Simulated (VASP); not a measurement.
OSZICAR of a VASP run on HfS2 (1T layered):

### OSZICAR
```
       N       E                     dE             d eps       ncg     rms          rms(c)
DAV:   1     0.997919386042E+02    0.99792E+02   -0.10590E+04   632   0.124E+03
DAV:   2    -0.167001542137E+02   -0.11649E+03   -0.11375E+03   775   0.251E+02
DAV:   3    -0.239926984377E+02   -0.72925E+01   -0.72750E+01   845   0.573E+01
DAV:   4    -0.241046718622E+02   -0.11197E+00   -0.11192E+00   826   0.804E+00
DAV:   5    -0.241079696402E+02   -0.32978E-02   -0.32975E-02   874   0.124E+00    0.443E+01
DAV:   6    -0.221851939858E+02    0.19228E+01   -0.64822E+00   733   0.125E+01    0.347E+01
DAV:   7    -0.221655499917E+02    0.19644E-01   -0.19137E+00   865   0.863E+00    0.368E+00
DAV:   8    -0.220960630589E+02    0.69487E-01   -0.37738E-01   726   0.360E+00    0.171E+00
DAV:   9    -0.220936684931E+02    0.23946E-02   -0.25102E-02   832   0.113E+00    0.945E-01
DAV:  10    -0.220936130569E+02    0.55436E-04   -0.34751E-03   831   0.342E-01    0.305E-01
DAV:  11    -0.220935267799E+02    0.86277E-04   -0.58202E-04   824   0.159E-01    0.292E-01
DAV:  12    -0.220934827886E+02    0.43991E-04   -0.83063E-05   887   0.616E-02    0.970E-02
DAV:  13    -0.220934578090E+02    0.24980E-04   -0.26238E-05   831   0.349E-02    0.251E-02
DAV:  14    -0.220934526703E+02    0.51388E-05   -0.40740E-06   866   0.151E-02    0.678E-03
DAV:  15    -0.220934522979E+02    0.37240E-06   -0.77324E-07   882   0.550E-03    0.425E-03
DAV:  16    -0.220934523657E+02   -0.67877E-07   -0.75349E-08   713   0.188E-03
   1 F= -.22093452E+02 E0= -.22093452E+02  d E =-.220935E+02
       N       E                     dE             d eps       ncg     rms          rms(c)
DAV:   1    -0.221013549662E+02   -0.79027E-02   -0.70289E-01   600   0.458E+00    0.101E+00
DAV:   2    -0.221028115051E+02   -0.14565E-02   -0.34794E-02   677   0.119E+00    0.578E-01
DAV:   3    -0.221024741258E+02    0.33738E-03   -0.12463E-03   839   0.238E-01    0.251E-01
DAV:   4    -0.221023530539E+02    0.12107E-03   -0.40782E-04   789   0.110E-01    0.945E-02
DAV:   5    -0.221023305810E+02    0.22473E-04   -0.51339E-05   825   0.426E-02    0.294E-02
DAV:   6    -0.221023178364E+02    0.12745E-04   -0.11027E-05   873   0.202E-02    0.141E-02
DAV:   7    -0.221023136994E+02    0.41370E-05   -0.35428E-06   852   0.105E-02    0.879E-03
DAV:   8    -0.221023123495E+02    0.13499E-05   -0.95454E-07   845   0.552E-03    0.180E-03
DAV:   9    -0.221023116968E+02    0.65277E-06   -0.78230E-07   845   0.460E-03    0.169E-03
DAV:  10    -0.221023117015E+02   -0.47648E-08   -0.15188E-08   594   0.848E-04
   2 F= -.22102312E+02 E0= -.22102312E+02  d E =-.885934E-02
       N       E                     dE             d eps       ncg     rms          rms(c)
DAV:   1    -0.221051996444E+02   -0.28879E-02   -0.10637E+00   600   0.564E+00    0.127E+00
DAV:   2    -0.221073727781E+02   -0.21731E-02   -0.52466E-02   628   0.147E+00    0.731E-01
DAV:   3    -0.221068754006E+02    0.49738E-03   -0.18900E-03   855   0.297E-01    0.311E-01
DAV:   4    -0.221066814307E+02    0.19397E-03   -0.61484E-04   775   0.136E-01    0.119E-01
DAV:   5    -0.221066449641E+02    0.36467E-04   -0.85709E-05   825   0.547E-02    0.369E-02
DAV:   6    -0.221066242854E+02    0.20679E-04   -0.16840E-05   859   0.250E-02    0.166E-02
DAV:   7    -0.221066167353E+02    0.75501E-05   -0.65233E-06   852   0.141E-02    0.108E-02
DAV:   8    -0.221066145809E+02    0.21544E-05   -0.16031E-06   838   0.712E-03    0.269E-03
DAV:   9    -0.221066136442E+02    0.93667E-06   -0.11675E-06   845   0.552E-03    0.208E-03
DAV:  10    -0.221066136537E+02   -0.95411E-08   -0.26646E-08   643   0.110E-03
   3 F= -.22106614E+02 E0= -.22106614E+02  d E =-.131613E-01
       N       E                     dE             d eps       ncg     rms          rms(c)
DAV:   1    -0.221173062646E+02   -0.10693E-01   -0.46784E-01   600   0.466E+00    0.791E-01
DAV:   2    -0.221112412454E+02    0.60650E-02   -0.21844E-02   775   0.103E+00    0.353E-01
DAV:   3    -0.221099019892E+02    0.13393E-02   -0.31204E-03   787   0.314E-01    0.169E-01
DAV:   4    -0.221094756495E+02    0.42634E-03   -0.52054E-04   797   0.135E-01    0.982E-02
DAV:   5    -0.221092397048E+02    0.23594E-03   -0.33475E-04   747   0.976E-02    0.399E-02
DAV:   6    -0.221091697346E+02    0.69970E-04   -0.50988E-05   831   0.432E-02    0.196E-02
DAV:   7    -0.221091361133E+02    0.33621E-04   -0.26053E-05   831   0.261E-02    0.131E-02
DAV:   8    -0.221091292953E+02    0.68181E-05   -0.64211E-06   859   0.141E-02    0.558E-03
DAV:   9    -0.221091284139E+02    0.88135E-06   -0.71972E-07   859   0.579E-03    0.286E-03
DAV:  10    -0.221091284110E+02    0.28999E-08   -0.21293E-08   587   0.990E-04
   4 F= -.22109128E+02 E0= -.22109128E+02  d E =-.251476E-02
       N       E                     dE             d eps       ncg     rms          rms(c)
DAV:   1    -0.221162009766E+02   -0.70726E-02   -0.36314E-01   600   0.411E+00    0.695E-01
DAV:   2    -0.221114761680E+02    0.47248E-02   -0.17083E-02   775   0.911E-01    0.308E-01
DAV:   3    -0.221104505453E+02    0.10256E-02   -0.23704E-03   787   0.274E-01    0.148E-01
DAV:   4    -0.221101078506E+02    0.34269E-03   -0.41075E-04   797   0.119E-01    0.856E-02
DAV:   5    -0.221099216395E+02    0.18621E-03   -0.25445E-04   747   0.851E-02    0.351E-02
DAV:   6    -0.221098618560E+02    0.59783E-04   -0.40906E-05   831   0.377E-02    0.173E-02
DAV:   7    -0.221098329199E+02    0.28936E-04   -0.21306E-05   831   0.228E-02    0.120E-02
DAV:   8    -0.221098270259E+02    0.58940E-05   -0.53089E-06   852   0.124E-02    0.506E-03
DAV:   9    -0.221098262527E+02    0.77319E-06   -0.59917E-07   873   0.512E-03    0.258E-03
DAV:  10    -0.221098262498E+02    0.28833E-08   -0.16118E-08   573   0.866E-04
   5 F= -.22109826E+02 E0= -.22109826E+02  d E =-.321260E-02
       N       E                     dE             d eps       ncg     rms          rms(c)
DAV:   1    -0.221098376616E+02   -0.11409E-04   -0.65675E-04   600   0.175E-01    0.293E-02
DAV:   2    -0.221098292745E+02    0.83872E-05   -0.30299E-05   761   0.386E-02    0.130E-02
DAV:   3    -0.221098272803E+02    0.19942E-05   -0.45074E-06   794   0.117E-02    0.628E-03
DAV:   4    -0.221098265200E+02    0.76027E-06   -0.71756E-07   803   0.496E-03    0.368E-03
DAV:   5    -0.221098260943E+02    0.42574E-06   -0.49591E-07   782   0.371E-03    0.151E-03
DAV:   6    -0.221098259927E+02    0.10159E-06   -0.77512E-08   643   0.156E-03    0.641E-04
DAV:   7    -0.221098259717E+02    0.21018E-07   -0.54156E-08   629   0.111E-03
   6 F= -.22109826E+02 E0= -.22109826E+02  d E =-.321232E-02
       N       E                     dE             d eps       ncg     rms          rms(c)
DAV:   1    -0.221098409304E+02   -0.14938E-04   -0.32059E-03   600   0.310E-01    0.703E-02
DAV:   2    -0.221098472530E+02   -0.63225E-05   -0.15597E-04   614   0.803E-02    0.405E-02
DAV:   3    -0.221098461113E+02    0.11416E-05   -0.62120E-06   838   0.168E-02    0.159E-02
DAV:   4    -0.221098459455E+02    0.16583E-06   -0.16516E-06   782   0.714E-03    0.598E-03
DAV:   5    -0.221098459182E+02    0.27251E-07   -0.20111E-07   660   0.270E-03
   7 F= -.22109846E+02 E0= -.22109846E+02  d E =-.199466E-04
```

Task: Which electronic solver shows in the log?

Result: It is blocked Davidson (ALGO = Normal, or the opening steps of other solvers). The INCAR had ALGO = Normal.

Task: Can the final energy be trusted as converged?

Result: Self-consistency was reached. It stopped with EDIFF = 1E-7, NELM = 100, NSW = 30 and EDIFFG = -0.01 after 7 ionic steps (revPBE GGA, plane waves, VASP's PBE PAW potentials (set 64)). Without a dispersion term in the relaxation, distances and binding between the weakly bound layers, chains or molecules are unreliable, and so is what depends on them.

The compound is HfS2 in the 1T layered structure. This cell is one point of a volume scan, at 1.03 of the reference volume. Symmetry was kept, so distortions that lower it aren't found.
